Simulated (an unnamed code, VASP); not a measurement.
# Ni (Ni(111) film of 5 layers) in two plane-wave programs, part 2 of 2

Wanted: the spread between two codes on one cell, functional and k mesh. The cell is taken from a series of runs on this material, whose earlier steps may have relaxed, scaled, displaced or heated it; both programs get it as it stands.

VASP 6.6.1 and the unnamed code.

So far: The starting structure; the unnamed code: single point, PBEsol.

## Step 3: VASP: single point, PBEsol

Level of this step: PBEsol, spin-polarised from a ferromagnetic start; plane waves and PAW (Ni) (VASP).

The same cell, functional, mesh and smearing now go to VASP, with its own data sets.

Lines of VASP's logs that name or quote its potential files are left out.

INCAR reads:

```
SYSTEM = Ni
PREC = Accurate
ENCUT = 520
EDIFF = 1E-06
NELM = 200
ISMEAR = 0
SIGMA = 0.1
LREAL = .FALSE.
ALGO = Normal
GGA = PS
NBANDS = 35
ISPIN = 2
MAGMOM = 0.67 0.67 0.63 0.67 0.67
LASPH = .TRUE.
LMAXMIX = 4
LORBIT = 11
LWAVE = .FALSE.
LCHARG = .FALSE.
ISIF = 2
LDIPOL = .TRUE.
IDIPOL = 3
DIPOL = 0.5 0.5 0.5
LVHAR = .TRUE.
GGA_COMPAT = .FALSE.
NELMDL = -8
KPAR = 2
```

POSCAR reads:

```
Ni
1.0
    2.4890200000      0.0000000000      0.0000000000
   -1.2445100000      2.1555500000      0.0000000000
    0.0000000000      0.0000000000     19.1290900000
Ni
5
Direct
    0.9999999933      0.9999999967      0.2875201800
    0.3333333267      0.6666666633      0.3937600900
    0.6666666600      0.3333333300      0.5000000000
    0.9999999933      0.9999999967      0.6062399100
    0.3333333267      0.6666666633      0.7124798200
```

KPOINTS reads:

```
Automatic mesh
0
Gamma
9 9 1
0 0 0
```

Potentials, in the order of the species: Ni (PBE family, release 64).

Run with:

```console
$ mpirun -np 2 vasp_std
```

Numbers of over 12 decimals in the logs are rounded to 6 here.

Log:

```text
[banner, memory and clock lines left out]
running    2 mpi-ranks, on    1 nodes
 distrk:  each k-point on    1 cores,    2 groups
 distr:  one band on    1 cores,    1 groups

 POSCAR found type information on POSCAR Ni
 POSCAR found :  1 types and       5 ions
|                                                                             |
|               ----> ADVICE to this user running VASP <----                  |
|                                                                             |
|     You enforced a specific xc type in the INCAR file but a different       |
|     [... a line on the potential file left out ...]
|     I HOPE YOU KNOW WHAT YOU ARE DOING!                                     |
|                                                                             |

 LDA part: xc-table for (Slater+PW92), standard interpolation
 POSCAR, INCAR and KPOINTS ok, starting setup
 FFT: planning ... GRIDC
 FFT: planning ... GRID_SOFT
 FFT: planning ... GRID
 WAVECAR not read
 entering main loop
       N       E                     dE             d eps       ncg     rms          rms(c)
DAV:   1     0.353695177251E+03    0.35370E+03   -0.22768E+04  1680   0.175E+03
DAV:   2    -0.807652797935E+01   -0.36177E+03   -0.34276E+03  1680   0.345E+02
DAV:   3    -0.343849275084E+02   -0.26308E+02   -0.24662E+02  1756   0.128E+02
DAV:   4    -0.347967192390E+02   -0.41179E+00   -0.41105E+00  1856   0.176E+01
DAV:   5    -0.348064486202E+02   -0.97294E-02   -0.97291E-02  2458   0.181E+00
DAV:   6    -0.348065547793E+02   -0.10616E-03   -0.10616E-03  1923   0.207E-01
DAV:   7    -0.348065605505E+02   -0.57712E-05   -0.57715E-05  2459   0.378E-02
DAV:   8    -0.348065606545E+02   -0.10399E-06   -0.10392E-06  1289   0.499E-03    0.230E+01
DAV:   9    -0.364934930342E+02   -0.16869E+01   -0.71844E+01  1900   0.136E+02    0.315E+01
DAV:  10    -0.372769320011E+02   -0.78344E+00   -0.55349E+01  1973   0.137E+02    0.318E+01
DAV:  11    -0.322340742184E+02    0.50429E+01   -0.19492E+01  2531   0.726E+01    0.246E+01
DAV:  12    -0.293614922290E+02    0.28726E+01   -0.88473E+00  2137   0.563E+01    0.123E+01
DAV:  13    -0.298709501156E+02   -0.50946E+00   -0.12341E+01  2149   0.451E+01    0.159E+01
DAV:  14    -0.290282733806E+02    0.84268E+00   -0.23191E+00  2028   0.299E+01    0.231E+00
[...]
DAV:  27    -0.290513931353E+02   -0.33496E-04   -0.11543E-05  1710   0.411E-02    0.801E-03
DAV:  28    -0.290514107242E+02   -0.17589E-04   -0.14828E-06  1169   0.187E-02    0.529E-03
DAV:  29    -0.290514332893E+02   -0.22565E-04   -0.88542E-07  1162   0.927E-03    0.462E-03
DAV:  30    -0.290514489486E+02   -0.15659E-04   -0.10021E-06  1143   0.122E-02    0.196E-03
DAV:  31    -0.290514547204E+02   -0.57718E-05   -0.31677E-07  1141   0.596E-03    0.834E-04
DAV:  32    -0.290514570666E+02   -0.23462E-05   -0.99787E-08  1124   0.182E-03    0.797E-04
DAV:  33    -0.290514582136E+02   -0.11471E-05   -0.41121E-08  1111   0.219E-03    0.590E-04
DAV:  34    -0.290514586212E+02   -0.40757E-06   -0.20922E-08  1069   0.114E-03
   1 F= -.29051459E+02 E0= -.29026982E+02  d E =-.489524E-01  mag=     3.0740
```

OUTCAR, selected parts (step 3):

```text
ion  position               nearest neighbor table
   1  1.000  1.000  0.288-   2 2.49   2 2.49   2 2.49
   2  0.333  0.667  0.394-   1 2.49   3 2.49   3 2.49   1 2.49   3 2.49   1 2.49
   3  0.667  0.333  0.500-   4 2.49   2 2.49   2 2.49   4 2.49   4 2.49   2 2.49
   4  1.000  1.000  0.606-   5 2.49   3 2.49   5 2.49   3 2.49   3 2.49   5 2.49
   5  0.333  0.667  0.712-   4 2.49   4 2.49   4 2.49

  LATTYP: Found a hexagonal cell.
 ALAT       =     2.4890200000
 C/A-ratio  =     7.6853902339

 Subroutine GETGRP returns: Found 12 space group operations
 (whereof  6 operations were pure point group operations)

The static configuration has the point symmetry C_3v.
 The point group associated with its full space group is D_3d.

 Found     12 irreducible k-points:

   k-points           NKPTS =     12   k-points in BZ     NKDIM =     12   number of bands    NBANDS=     35

   dimension x,y,z NGX =    20 NGY =   20 NGZ =  144
   dimension x,y,z NGXF=    40 NGYF=   40 NGZF=  288

   ENCUT  =  520.0 eV  38.22 Ry    6.18 a.u.   4.63  4.63 35.57*2*pi/ulx,y,z

   NELECT =      50.0000    total number of electrons

 k-points in reciprocal lattice and weights: Automatic mesh
   0.00000000  0.00000000  0.00000000       0.012
   0.11111111 -0.00000000  0.00000000       0.074
   0.22222222  0.00000000  0.00000000       0.074
   0.33333333  0.00000000  0.00000000       0.074
   0.44444444  0.00000000  0.00000000       0.074
   0.11111111  0.11111111  0.00000000       0.074
   0.22222222  0.11111111  0.00000000       0.148
   0.33333333  0.11111111  0.00000000       0.148
   0.44444444  0.11111111  0.00000000       0.074
   0.22222222  0.22222222  0.00000000       0.074
   0.33333333  0.22222222  0.00000000       0.148
   0.33333333  0.33333333  0.00000000       0.025

 dipolmoment           0.000000      0.000000     -0.000003 electrons x Angstroem

 average (electrostatic) potential at core
       1 -88.3181       2 -88.5771       3 -88.6014       4 -88.5771       5 -88.3182

 E-fermi :   2.5080

 spin component 1
 k-point     1 :       0.0000    0.0000    0.0000
  band No.  band energies     occupation
    ...
     26       1.8224      1.00000
     27       1.8224      1.00000
     28       1.9216      1.00000
     29       1.9216      1.00000
     30       2.0778      1.00000
     31       2.7102      0.00212
     32       7.2047      0.00000
     33       8.2022      0.00000
     34       9.1767      0.00000
     35      11.4534      0.00000

 k-point     2 :       0.1111   -0.0000    0.0000
  band No.  band energies     occupation
    ...
     25       1.4406      1.00000
     26       1.5429      1.00000
     27       1.8215      1.00000
     28       1.9288      1.00000
     29       1.9839      1.00000
     30       3.0607      0.00000
     31       3.8976      0.00000
     32       7.5680      0.00000
     33       8.5957      0.00000
     34       9.4311      0.00000
    ...

 k-point     3 :       0.2222    0.0000    0.0000
  band No.  band energies     occupation
    ...
     24       1.3804      1.00000
     25       1.5639      1.00000
     26       1.7200      1.00000
     27       1.8152      1.00000
     28       1.9441      1.00000
     29       2.7762      0.00007
     30       4.4168      0.00000
     31       5.8014      0.00000
     32       8.6248      0.00000
     33       9.7714      0.00000
    ...

 k-point     4 :       0.3333    0.0000    0.0000
  band No.  band energies     occupation
    ...
     24       1.7084      1.00000
     25       1.7501      1.00000
     26       1.8421      1.00000
     27       1.9618      1.00000
     28       2.2526      0.99985
     29       3.8991      0.00000
     30       6.0232      0.00000
     31       8.0618      0.00000
     32      10.1408      0.00000
     33      11.0949      0.00000
    ...

 k-point     5 :       0.4444    0.0000    0.0000
  band No.  band energies     occupation
    ...
     22       1.9275      1.00000
     23       1.9794      1.00000
     24       2.1100      1.00000
     25       2.1157      1.00000
     26       2.4720      0.69485
     27       3.2860      0.00000
     28       3.8376      0.00000
     29       5.0861      0.00000
     30       6.2237      0.00000
     31       8.6125      0.00000
    ...

 k-point     6 :       0.1111    0.1111    0.0000
  band No.  band energies     occupation
    ...
     24       1.4369      1.00000
     25       1.4466      1.00000
     26       1.7179      1.00000
     27       1.7782      1.00000
     28       1.8650      1.00000
     29       2.5769      0.16509
     30       4.0376      0.00000
     31       5.2568      0.00000
     32       8.2793      0.00000
     33       9.3825      0.00000
    ...

  Total       -5.1709872     -5.1709653     -3.3223402      0.0000000     -0.0000000      0.0000000
  in kB      -80.7241058    -80.7237650    -51.8649414      0.0000000     -0.0000000      0.0000000
  external PRESSURE =     -71.1042707 kB  Pullay stress =       0.0000000 kB

  energy-cutoff  :      520.00
  volume of cell :      102.63
      direct lattice vectors                 reciprocal lattice vectors
     2.489020000  0.000000000  0.000000000     0.401764550  0.231959361  0.000000000
    -1.244510000  2.155550000  0.000000000     0.000000000  0.463918721  0.000000000
     0.000000000  0.000000000 19.129090000     0.000000000  0.000000000  0.052276402

 POSITION                                       TOTAL-FORCE (eV/Angst)
 -----------------------------------------------------------------------------------
      1.24451      2.15555      5.50000        -0.000000     -0.000000      0.469697
     -0.00000      1.43703      7.53227        -0.000000      0.000000     -0.124691
      1.24451      0.71852      9.56455        -0.000000      0.000000     -0.000000
      1.24451      2.15555     11.59682        -0.000000      0.000000      0.124691
     -0.00000      1.43703     13.62909         0.000000     -0.000000     -0.469697
 -----------------------------------------------------------------------------------
    total drift:                                0.000001     -0.000000     -0.000475

  FREE ENERGIE OF THE ION-ELECTRON SYSTEM (eV)
  ---------------------------------------------------
  free  energy   TOTEN  =       -29.0514586212 eV

  energy  without entropy=      -29.0025061846  energy(sigma->0) =      -29.02698240

 vacuum level on the upper side and lower side of the slab         7.686         7.686

 total charge
# of ion       s       p       d       tot
------------------------------------------
    1        0.490   0.382   8.302   9.174
    2        0.492   0.497   8.312   9.301
    3        0.500   0.500   8.308   9.309
    4        0.492   0.497   8.312   9.301
    5        0.490   0.382   8.302   9.174
--------------------------------------------------
tot          2.466   2.256  41.536  46.258

 magnetization (x)
# of ion       s       p       d       tot
------------------------------------------
    1       -0.004  -0.019   0.657   0.634
    2       -0.010  -0.024   0.668   0.634
    3       -0.006  -0.021   0.624   0.597
    4       -0.010  -0.024   0.668   0.634
    5       -0.004  -0.019   0.657   0.634
--------------------------------------------------
tot         -0.034  -0.108   3.274   3.132

[... 6 further parts left out ...]
```

The magnetic state follows from one typed start and may not be the lowest. The PAW data sets were made with PBE, which is usual practice but a small mismatch for other functionals.

## Step 4: Side by side

Known differences besides the potentials themselves: VASP starts from the moments at which the unnamed code ended; the unnamed code cuts the interaction across the vacuum, VASP repeats the sheet with a dipole correction (LDIPOL); the data sets hold 90 valence electrons in the unnamed code (on its PAW soft_1 files) and 50 in VASP; the cutoff is 420 eV in the unnamed code and 520 eV in VASP; the unnamed code makes its cores anew for this functional, VASP keeps those of its PBE data sets; site moments are counted in spheres of each program's own size. Total energies have different zeros and are not compared.

The two programs side by side:

```csv
quantity,unnamed code,VASP,difference
total moment (μB),3.14,3.07,+0.06
moment on Ni1 (μB),0.67,0.63,+0.03
moment on Ni2 (μB),0.67,0.63,+0.04
moment on Ni4 (μB),0.67,0.63,+0.04
moment on Ni5 (μB),0.67,0.63,+0.03
moment on Ni3 (μB),0.63,0.60,+0.04
```

Forces (eV/Å; atoms numbered as in POSCAR):

```csv
atom,"unnamed code x, y, z","VASP x, y, z"
Ni1,"0.000, 0.000, 0.475","0.000, 0.000, 0.470"
Ni2,"0.000, 0.000, -0.124","0.000, 0.000, -0.125"
Ni3,"0.000, 0.000, 0.000","0.000, 0.000, 0.000"
Ni4,"0.000, 0.000, 0.124","0.000, 0.000, 0.125"
Ni5,"0.000, 0.000, -0.475","0.000, 0.000, -0.470"
```

The forces differ by 2.0 meV/Å r.m.s., which is 1.1 % of the r.m.s. force of 0.177 eV/Å (both taken over all components). Where the cell holds vacuum, a pressure given here is an average over it and none of the material.

## Step 5: Summary of results

```json
{
  "r.m.s. force difference (single point, PBEsol)": "2.0 meV/Å"
}
```

**Reading.** The r.m.s. force difference is 2.0 meV/Å (single point, PBEsol), within the 12 meV/Å picked in this series as the mark of a large difference. The data sets hold unlike numbers of valence electrons (90 in the unnamed code and 50 in VASP), so part of the differences may come from the potentials. VASP runs on this material, other cells and data sets included, that failed, so that no pair exists: zone-centre phonons, PBEsol (timeout). Such differences can come from data sets, numerical settings and the points named under the comparisons, not from the functional's error against experiment.

[Lines on the potential files, build, host, timing and source positions are cut from VASP's logs without a mark.]

[Logs are printed without paths, hosts, clocks, repeated set-up lines and the standing remarks that a program may print on its own settings, such as how far it seeks lower states.]

[Hosts, paths, dates, database ids (printed as entryN), source tags and the programs' standing remarks are cut or masked in the printed files.]

[VASP runs that did not converge can be left out without a line of their own.]
